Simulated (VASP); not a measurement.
GaN (wurtzite) is relaxed at rising pressure, each step from the one before. Symmetry mostly holds the structure type, and other phases were not tried. The mesh follows the cell, and a change of mesh leaves a small step in the series.

Consider the following.

Space group P6₃mc (No. 186); a = b = 3.2192 Å, c = 5.2396 Å, α = β = 90.00°, γ = 120.00°

```csv
atom,site,symmetry,x,y,z
Ga,2b,3m.,0.3333,0.6667,0.0000
N,2b,3m.,0.3333,0.6667,0.3770
```

All values below come from PBE GGA, VASP's PBE PAW potentials (set 64) (plane waves; VASP). Run with 620 eV cut-off, 8×8×4 Γ-centred mesh, Gaussian smearing of 0.050 eV, potentials Ga_d N.

```tsv
P (GPa)	V (Å³/atom)	H − H(0) (eV/atom)	space group	k-mesh
0	11.76	0.000	P6_3mc	8×8×4
5	11.43	0.362	P6_3mc	8×8×5
10	11.16	0.715	P6_3mc	8×8×5
20	10.70	1.397	P6_3mc	8×8×5
30	10.31	2.053	P6_3mc	8×8×5
45	9.84	2.995	P6_3mc	8×8×5
```

Pressures at which the relaxation failed are left out.

The compound is GaN in the wurtzite structure.
